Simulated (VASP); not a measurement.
Method: PBE GGA with D3 dispersion (Becke-Johnson damping), VASP's PBE PAW potentials (set 64) (plane waves; VASP).

VASP input:

INCAR:
```
SYSTEM = ScPd
PREC = Accurate
ENCUT = 400
EDIFF = 1E-7
NELM = 100
ALGO = Normal
LREAL = .FALSE.
LASPH = .TRUE.
ISMEAR = -5
GGA = PE
IVDW = 12
LMAXMIX = 4
LWAVE = .FALSE.
LCHARG = .TRUE.
LORBIT = 11
NEDOS = 601
ISIF = 2
```

File POSCAR:
```
ScPd
1.0
  3.2686733772   0.0000000000   0.0000000000
  0.0000000000   3.2686733772   0.0000000000
  0.0000000000   0.0000000000   3.2686733772
Pd Sc
1 1
Cart
  0.0000000000   0.0000000000   0.0000000000
  1.6343366886   1.6343366886   1.6343366886
```

### KPOINTS
```
Automatic mesh
0
Gamma
13 13 13
0 0 0
```

POTCAR, in this order: Pd Sc_sv (PBE.64 set). Program: vasp_std.

The resulting files:

OSZICAR:
```
       N       E                     dE             d eps       ncg     rms          rms(c)
DAV:   1     0.194690558250E+03    0.19469E+03   -0.90326E+03  2416   0.125E+03
DAV:   2     0.220839716903E+00   -0.19447E+03   -0.19133E+03  2456   0.439E+02
DAV:   3    -0.143149294355E+02   -0.14536E+02   -0.14209E+02  3654   0.105E+02
DAV:   4    -0.145516113628E+02   -0.23668E+00   -0.23627E+00  2890   0.150E+01
DAV:   5    -0.145579531461E+02   -0.63418E-02   -0.63361E-02  3434   0.210E+00    0.835E+00
DAV:   6    -0.134075545903E+02    0.11504E+01   -0.28325E+00  3574   0.240E+01    0.359E+00
DAV:   7    -0.132569931010E+02    0.15056E+00   -0.92872E-01  2574   0.931E+00    0.137E+00
DAV:   8    -0.132218967599E+02    0.35096E-01   -0.21117E-01  3950   0.535E+00    0.637E-01
DAV:   9    -0.132179977037E+02    0.38991E-02   -0.39339E-02  3356   0.332E+00    0.317E-01
DAV:  10    -0.132168632799E+02    0.11344E-02   -0.87852E-03  3486   0.136E+00    0.424E-02
DAV:  11    -0.132168347652E+02    0.28515E-04   -0.21621E-04  3522   0.170E-01    0.271E-02
DAV:  12    -0.132168713476E+02   -0.36582E-04   -0.83668E-05  3856   0.120E-01    0.271E-03
DAV:  13    -0.132168681117E+02    0.32359E-05   -0.13986E-06  3022   0.112E-02    0.133E-03
DAV:  14    -0.132168678658E+02    0.24587E-06   -0.61490E-08  1866   0.290E-03    0.202E-04
DAV:  15    -0.132168681267E+02   -0.26092E-06   -0.13305E-08  1524   0.187E-03    0.422E-04
DAV:  16    -0.132168677526E+02    0.37412E-06   -0.13912E-08  1434   0.194E-03    0.121E-04
DAV:  17    -0.132168676568E+02    0.95786E-07   -0.71789E-09  1356   0.859E-04
   1 F= -.14326092E+02 E0= -.14326092E+02  d E =0.000000E+00
```

**OUTCAR**
```
------------------------ aborting loop because EDIFF is reached ----------------------------------------
 Edisp (eV)   -1.10922
  FORCE on cell =-STRESS in cart. coord.  units (eV):
  Direction    XX          YY          ZZ          XY          YZ          ZX
  --------------------------------------------------------------------------------------
  Total      -0.04111    -0.04111    -0.04111     0.00000     0.00000    -0.00000
  in kB      -1.88584    -1.88584    -1.88584     0.00000     0.00000    -0.00000
  external pressure =       -1.89 kB  Pullay stress =        0.00 kB
  volume of cell :       34.92
      direct lattice vectors                 reciprocal lattice vectors
     3.268673377  0.000000000  0.000000000     0.305934514  0.000000000  0.000000000
     0.000000000  3.268673377  0.000000000     0.000000000  0.305934514  0.000000000
     0.000000000  0.000000000  3.268673377     0.000000000  0.000000000  0.305934514
 POSITION                                       TOTAL-FORCE (eV/Angst)
 -----------------------------------------------------------------------------------
      0.00000      0.00000      0.00000         0.000000      0.000000      0.000000
      1.63434      1.63434      1.63434         0.000000      0.000000      0.000000
 -----------------------------------------------------------------------------------
    total drift:                                0.000000      0.000000     -0.000000
  FREE ENERGIE OF THE ION-ELECTRON SYSTEM (eV)
  ---------------------------------------------------
  free  energy   TOTEN  =       -14.3260920834 eV

  energy  without entropy=      -14.3260920834  energy(sigma->0) =      -14.32609208

 total charge

# of ion       s       p       d       tot
------------------------------------------
    1        0.626   0.434   8.495   9.555
    2        2.264   6.172   0.999   9.435
--------------------------------------------------
tot          2.890   6.606   9.494  18.990
```
(Selected blocks of OUTCAR.)

The structure comes from a measured ScPd entry (Pm-3m) of the Crystallography Open Database, whose conditions weren't checked. It was relaxed first. The electron count is odd and the run is not spin-polarised, which forces a metal.
